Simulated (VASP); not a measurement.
OSZICAR of a VASP run on Mg$_{2}$Ge (antifluorite):

### OSZICAR
```
       N       E                     dE             d eps       ncg     rms          rms(c)
DAV:   1     0.788378652449E+02    0.78838E+02   -0.91332E+03   431   0.223E+03
DAV:   2     0.127809596767E+01   -0.77560E+02   -0.74916E+02   421   0.426E+02
DAV:   3    -0.851422311289E+01   -0.97923E+01   -0.96420E+01   521   0.983E+01
DAV:   4    -0.881779525549E+01   -0.30357E+00   -0.30348E+00   481   0.180E+01
DAV:   5    -0.882468694870E+01   -0.68917E-02   -0.68915E-02   524   0.299E+00    0.325E+00
DAV:   6    -0.841823015774E+01    0.40646E+00   -0.57587E-01   501   0.434E+00    0.171E+00
DAV:   7    -0.833536675854E+01    0.82863E-01   -0.29423E-01   506   0.380E+00    0.542E-01
DAV:   8    -0.833630299197E+01   -0.93623E-03   -0.18343E-02   521   0.236E+00    0.125E-01
DAV:   9    -0.833621275287E+01    0.90239E-04   -0.14974E-03   506   0.739E-01    0.286E-02
DAV:  10    -0.833623124468E+01   -0.18492E-04   -0.11373E-04   471   0.870E-02    0.117E-02
DAV:  11    -0.833623684284E+01   -0.55982E-05   -0.17038E-05   461   0.500E-02    0.408E-03
DAV:  12    -0.833623692588E+01   -0.83040E-07   -0.30159E-06   526   0.198E-02    0.114E-03
DAV:  13    -0.833623674313E+01    0.18275E-06   -0.20311E-07   453   0.356E-03    0.532E-04
DAV:  14    -0.833623667522E+01    0.67913E-07   -0.14001E-08   293   0.148E-03
   1 F= -.89578366E+01 E0= -.89577946E+01  d E =-.840152E-04
```

Problem. Which electronic solver shows in the log?

Solution. It is blocked Davidson (ALGO = Normal, or the opening steps of other solvers). The INCAR had ALGO = Normal.

Problem. Can the final energy be trusted as converged?

Solution. The run converged. It stopped with EDIFF = 1E-7, NELM = 100 (PBE GGA with D4 dispersion, plane waves, VASP's PBE PAW potentials (set 64)).

The compound is Mg2Ge in the antifluorite structure. This cell is one point of a volume scan, at 1.03 of the reference volume.
